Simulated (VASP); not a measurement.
Output of a VASP run:

### OSZICAR
```
       N       E                     dE             d eps       ncg     rms          rms(c)
DAV:   1     0.183178379648E+02    0.18318E+02   -0.42838E+03  9720   0.296E+02
DAV:   2    -0.220850692373E+02   -0.40403E+02   -0.38028E+02 12124   0.715E+01
DAV:   3    -0.233875131746E+02   -0.13024E+01   -0.12832E+01 12208   0.102E+01
DAV:   4    -0.233956320725E+02   -0.81189E-02   -0.81165E-02 11824   0.950E-01
DAV:   5    -0.233956894522E+02   -0.57380E-04   -0.57378E-04 11944   0.775E-02    0.699E+00
DAV:   6    -0.230879591069E+02    0.30773E+00   -0.43800E-02 11544   0.700E-01    0.418E+00
DAV:   7    -0.229478292544E+02    0.14013E+00   -0.10497E-01 11676   0.104E+00    0.231E-01
DAV:   8    -0.229487363003E+02   -0.90705E-03   -0.11582E-02 10952   0.290E-01    0.157E-01
DAV:   9    -0.229490386558E+02   -0.30236E-03   -0.21175E-04 11716   0.455E-02    0.954E-02
DAV:  10    -0.229490521124E+02   -0.13457E-04   -0.95970E-06 11908   0.966E-03    0.297E-02
DAV:  11    -0.229490593666E+02   -0.72542E-05   -0.55459E-06 10924   0.794E-03    0.115E-02
DAV:  12    -0.229490595181E+02   -0.15148E-06   -0.45530E-07 11880   0.201E-03    0.435E-03
DAV:  13    -0.229490597386E+02   -0.22043E-06   -0.19333E-07 10968   0.119E-03    0.155E-03
DAV:  14    -0.229490597299E+02    0.86823E-08   -0.47884E-09  6480   0.205E-04
   1 F= -.22949060E+02 E0= -.22949060E+02  d E =-.150339E-19
 imaginary and real dielectric function
```

### OUTCAR
```
------------------------ aborting loop because EDIFF is reached ----------------------------------------
  FORCE on cell =-STRESS in cart. coord.  units (eV):
  Direction    XX          YY          ZZ          XY          YZ          ZX
  --------------------------------------------------------------------------------------
  Total       -0.0724372     -0.0724372      0.0140196     -0.0000000      0.0000000      0.0000000
  in kB       -1.4454306     -1.4454302      0.2797510     -0.0000000      0.0000000      0.0000000
  external PRESSURE =      -0.8703699 kB  Pullay stress =       0.0000000 kB
  volume of cell :       80.29
      direct lattice vectors                 reciprocal lattice vectors
     3.829428720  0.000000000  0.000000000     0.261135557  0.150766704  0.000000000
    -1.914714360  3.316382104  0.000000000     0.000000000  0.301533409  0.000000000
     0.000000000  0.000000000  6.322319640     0.000000000  0.000000000  0.158169795
 POSITION                                       TOTAL-FORCE (eV/Angst)
 -----------------------------------------------------------------------------------
     -0.00000      2.21092      0.39699        -0.000000      0.000000      0.018300
      1.91472      1.10546      5.92533         0.000000     -0.000000     -0.018300
      1.91472      1.10546      3.55815        -0.000000     -0.000000      0.018300
     -0.00000      2.21092      2.76417         0.000000      0.000000     -0.018300
 -----------------------------------------------------------------------------------
    total drift:                               -0.000036      0.000015     -0.000001
  FREE ENERGIE OF THE ION-ELECTRON SYSTEM (eV)
  ---------------------------------------------------
  free  energy   TOTEN  =       -22.9490597299 eV

  energy  without entropy=      -22.9490597299  energy(sigma->0) =      -22.94905973

 plasma frequency squared (from intraband transitions) (eV^2)
  --------------------------------------------------------------------------------------
       0.000       0.000       0.000
       0.000       0.000       0.000
       0.000       0.000       0.000

 plasma frequency squared (from interband transitions, int dw w eps(2)(w)) (eV^2)
  --------------------------------------------------------------------------------------
     244.458       0.000       0.000      -0.000      -0.000      -0.000
       0.000       0.000     244.458       0.000       0.000       0.000
      -0.000       0.000       0.000      -0.000     244.625       0.000
```
(Selected blocks of OUTCAR.)

### POSCAR
```
Si
1
    3.8294287199     0.0000000000     0.0000000000
   -1.9147143599     3.3163821040    -0.0000000000
    0.0000000000    -0.0000000000     6.3223196397
Si
4
Direct
  0.3333330000   0.6666670000   0.0627922714
  0.6666670000   0.3333330000   0.9372077286
  0.6666670000   0.3333330000   0.5627922714
  0.3333330000   0.6666670000   0.4372077286
```

Q: Write an INCAR and KPOINTS that could have produced this output.

A: One answer among several that fit: the input of the run itself, PBEsol GGA, plane waves, VASP's PBE PAW potentials (set 64).

### KPOINTS
```
Automatic mesh
0
Gamma
15 15 8
0 0 0
```

### INCAR
```
SYSTEM = Si
PREC = Accurate; ENCUT = 400; LREAL = .False.
LASPH = .True.; NBANDS = 36
EDIFF = 1E-7; NELM = 100; ALGO = Normal
ISMEAR = 0; SIGMA = 0.01
GGA = PS
LWAVE = .False.; LCHARG = .False.; NEDOS = 1001
LOPTICS = .True.; CSHIFT = 0.1
```

POTCAR, in this order: Si (PBE.64 set). Program: vasp_std.

The structure comes from a computed database's Si entry (P6_3/mmc); how it stands against other phases isn't given here. It was relaxed first.
